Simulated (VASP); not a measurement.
# InBr₂F: constrained RPA: how the levels kept from screening move one pair's Coulomb integrals

InBr₂F, molecule in box, 4 atoms in the cell. PBE, constrained RPA for the effective Coulomb interaction; PAW potentials F_GW, In_d_GW, Br_GW (PBE set).

Room added around the molecule (Å): 8; Target states: HOMO and LUMO; Empty bands asked for: 407; Cutoff of the response function (eV): 80.

## Input

INCAR.step1:
```
ALGO = Normal
EDIFF = 1E-7
ENCUT = 490
GGA = PE
ISMEAR = -1
LASPH = True
LCHARG = False
LWAVE = True
NELM = 150
PREC = Accurate
SIGMA = 0.02
```

INCAR.step2, as INCAR.step1 but for:
```
- NELM = 150
+ LOPTICS = True
+ NBANDS = 424
+ NELM = 40
+ NELMIN = 12
```

INCAR.step3:
```
ALGO = CRPA
ENCUT = 490
ENCUTGW = 80
GGA = PE
ISMEAR = -1
LASPH = True
LCHARG = False
LOCALIZED_BASIS = BLOCH
LWAVE = False
NBANDS = 424
NTARGET_STATES = 17 18
PREC = Accurate
PRECFOCK = Fast
SIGMA = 0.02
```

INCAR.step4, as INCAR.step3 but for:
```
+ NCRPA_BANDS = 17 18
```

INCAR.step5 to INCAR.step6 change the same tag again: NCRPA_BANDS = 15 16 17 18 19, 15 16 17 18 19 20.

KPOINTS:
```
k-points
0
Gamma
  1 1 1
```

POSCAR:
```
InBr2F
1.0
   10.8000000000      0.0000000000      0.0000000000
    0.0000000000     11.2800000000      0.0000000000
    0.0000000000      0.0000000000     11.1100000000
F In Br
1 1 2
Direct
    0.5571712900      0.6454920200      0.6398874900
    0.5208101800      0.5424689700      0.5057920800
    0.6296435200      0.3545079800      0.4980153100
    0.3703564800      0.6125310300      0.3601125100
```

Commands (each step's output is kept before the next begins):
```
cat potpaw_PBE.64/F_GW/POTCAR potpaw_PBE.64/In_d_GW/POTCAR potpaw_PBE.64/Br_GW/POTCAR > POTCAR
cp INCAR.step1 INCAR
mpirun -np 4 vasp_std > vasp.out
cp INCAR.step2 INCAR
mpirun -np 4 vasp_std > vasp.out
cp INCAR.step3 INCAR
mpirun -np 4 vasp_std > vasp.out
rm WFULL*.tmp
cp INCAR.step4 INCAR
mpirun -np 4 vasp_std > vasp.out
rm WFULL*.tmp
cp INCAR.step5 INCAR
mpirun -np 4 vasp_std > vasp.out
rm WFULL*.tmp
cp INCAR.step6 INCAR
mpirun -np 4 vasp_std > vasp.out
```

## Result

- Smallest screened Coulomb mean in the table (eV): 5.71
- Largest (eV): 5.74

The same integrals with different levels kept from screening:

| Transitions left out of the screening | Number of target states | Screened Coulomb mean (eV) | Screened exchange between states (eV) | Bare exchange between states (eV) |
|---|---|---|---|---|
| nothing | 2 | 5.71 | 0.13 | 0.21 |
| HOMO and LUMO (bands 17 to 18) | 2 | 5.72 | 0.15 | 0.21 |
| HOMO-2 to LUMO+1 (bands 15 to 19) | 2 | 5.73 | 0.15 | 0.21 |
| HOMO-2 to LUMO+2 (bands 15 to 20) | 2 | 5.74 | 0.15 | 0.21 |

Target levels:

| Band | Energy (eV) | Occupation |
|---|---|---|
| 17 | -7.09 | 1.00 |
| 18 | -3.35 | 0.00 |

Limits: another level lies only 0.11 eV from the targets, so small changes of the settings can swap it in.

VASP 6.6.1 took 298 s on 4 cores (Intel Xeon 6975P-C (Granite Rapids)), a shared host.
